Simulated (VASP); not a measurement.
Input:

```yaml
crystal:
  lattice:
    - [5.09567, 0.00000, 0.00000]
    - [0.00000, 5.09567, 0.00000]
    - [0.00000, 0.00000, 5.09567]
  atoms:
    - { symbol: Sr, position: [0.00000, 0.50000, 0.50000] }
    - { symbol: Sr, position: [0.50000, 0.00000, 0.50000] }
    - { symbol: Sr, position: [0.50000, 0.50000, 0.00000] }
    - { symbol: As, position: [0.00000, 0.00000, 0.00000] }
    - { symbol: N, position: [0.50000, 0.50000, 0.50000] }
```
Cell charge +0.5.

Calculation: PBE GGA, VASP's PBE PAW potentials (set 64) (plane waves; VASP). Settings: NELECT = 39.5, 520 eV cut-off, 4×4×4 Γ-centred mesh, Gaussian smearing of 0.050 eV, potentials Sr_sv As N.

The cell is charged, with a uniform compensating background.

Question: Give the stress tensor in GPa (positive for a compressed cell).

Answer: 
```
-2.57   0.00   0.00
 0.00  -2.57   0.00
 0.00   0.00  -2.57
```
The pressure is its mean diagonal, -2.57 GPa.

The structure comes from a computed database's Sr3AsN entry (Pm-3m); how it stands against other phases isn't given here. The cell was not relaxed at this level. The run is one of a series of settings (NELECT = 39.5 against the base run), some of them coarse on purpose.
